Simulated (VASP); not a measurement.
OSZICAR of a VASP run on ZrC (rock salt):

OSZICAR:
```
       N       E                     dE             d eps       ncg     rms          rms(c)
DAV:   1     0.123030069705E+03    0.12303E+03   -0.97447E+03  3912   0.150E+03
DAV:   2    -0.163248363861E+02   -0.13935E+03   -0.13186E+03  4540   0.355E+02
DAV:   3    -0.226778925190E+02   -0.63531E+01   -0.62176E+01  5728   0.688E+01
DAV:   4    -0.229361177115E+02   -0.25823E+00   -0.25807E+00  5184   0.129E+01
DAV:   5    -0.229411989579E+02   -0.50812E-02   -0.50808E-02  5560   0.168E+00    0.209E+01
DAV:   6    -0.196059701211E+02    0.33352E+01   -0.16728E+01  4392   0.284E+01    0.796E+00
DAV:   7    -0.194712605646E+02    0.13471E+00   -0.79189E-01  4584   0.717E+00    0.581E+00
DAV:   8    -0.194633373158E+02    0.79232E-02   -0.14237E-01  4220   0.359E+00    0.139E+00
DAV:   9    -0.194593682902E+02    0.39690E-02   -0.30515E-02  4932   0.119E+00    0.462E-01
DAV:  10    -0.194597128713E+02   -0.34458E-03   -0.20132E-03  4528   0.580E-01    0.342E-01
DAV:  11    -0.194595322975E+02    0.18057E-03   -0.69016E-04  4420   0.212E-01    0.173E-02
DAV:  12    -0.194595308692E+02    0.14283E-05   -0.11687E-05  5652   0.383E-02    0.116E-02
DAV:  13    -0.194595304774E+02    0.39175E-06   -0.41556E-07  4652   0.643E-03    0.110E-03
DAV:  14    -0.194595304927E+02   -0.15325E-07   -0.18249E-08  2548   0.114E-03
   1 F= -.19459530E+02 E0= -.19459431E+02  d E =-.299008E-03
```

### Question
Which electronic solver shows in the log?

### Answer
It is blocked Davidson (ALGO = Normal, or the opening steps of other solvers). The INCAR had ALGO = Normal.

### Question
Can the final energy be trusted as converged?

### Answer
Self-consistency was reached. It stopped with EDIFF = 1E-7, NELM = 100 (PBE GGA, plane waves, VASP's PBE PAW potentials (set 64)).

The compound is ZrC in the rock salt structure. This cell was strained or had an atom moved on purpose.
